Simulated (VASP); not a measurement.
```yaml
crystal:
  lattice:
    - [0.00000, 3.26659, 3.26659]
    - [3.26659, 0.00000, 3.26659]
    - [3.26659, 3.26659, 0.00000]
  atoms:
    - { symbol: Sn, position: [0.00000, 0.00000, 0.00000] }
    - { symbol: Sn, position: [0.25000, 0.25000, 0.25000] }
```

Calculation: r2SCAN+rVV10, VASP's PBE PAW potentials (set 64) (plane waves; VASP). Run with 520 eV cut-off, 11×11×11 Γ-centred mesh, tetrahedra with Blöchl corrections, potentials Sn_d.

Unless said otherwise, spin-orbit coupling is left out, though it shifts the bands of the heavy elements here.

Tabulate the total density of states (states/eV per cell) against energy (eV; zero at the valence-band maximum or, without a gap, the Fermi level).

(E (eV), DOS (states/eV)): (-9.89, 0.62); (-9.78, 0.68); (-9.54, 0.83); (-9.42, 0.98); (-9.18, 1.16); (-9.06, 1.07); (-8.82, 0.93); (-8.70, 0.86); (-8.59, 0.80); (-8.35, 0.66); (-8.23, 0.60); (-7.99, 0.19); (-7.87, 0.02); (-7.75, 0.00); (-7.51, 0.19); (-7.39, 0.49); (-7.16, 0.60); (-7.04, 0.67); (-6.80, 0.83); (-6.68, 0.96); (-6.56, 1.20); (-6.32, 0.91); (-6.21, 0.74); (-5.97, 0.59); (-5.85, 0.54); (-5.73, 0.49); (-5.49, 0.40); (-5.37, 0.37); (-5.13, 0.32); (-5.01, 0.30); (-4.78, 0.25); (-4.66, 0.23); (-4.54, 0.21); (-4.30, 0.19); (-4.18, 0.18); (-3.94, 0.15); (-3.83, 0.14); (-3.71, 0.12); (-3.47, 1.26); (-3.35, 1.77); (-3.11, 1.31); (-2.99, 1.21); (-2.75, 1.60); (-2.63, 1.77); (-2.52, 1.85); (-2.28, 1.76); (-2.16, 1.70); (-1.92, 1.64); (-1.80, 1.57); (-1.68, 1.52); (-1.45, 1.43); (-1.33, 1.38); (-1.09, 0.81); (-0.97, 0.66); (-0.73, 0.44); (-0.61, 0.34); (-0.49, 0.26); (-0.26, 0.14); (-0.14, 0.06); (0.10, 0.00); (0.22, 0.03); (0.34, 0.07); (0.58, 0.18); (0.70, 0.26); (0.94, 0.70); (1.05, 0.96); (1.29, 1.57); (1.41, 2.12); (1.53, 2.40); (1.77, 1.66); (1.89, 1.13); (2.12, 1.09); (2.24, 1.25); (2.36, 1.10); (2.60, 1.21); (2.72, 1.37); (2.96, 1.14); (3.08, 1.65); (3.31, 2.00); (3.43, 1.65)
Within 2 eV below the Fermi level the largest weight inside VASP's projection spheres is Sn p.

The compound is Sn in the diamond structure, grey tin, stable below 13 °C. It was relaxed first.
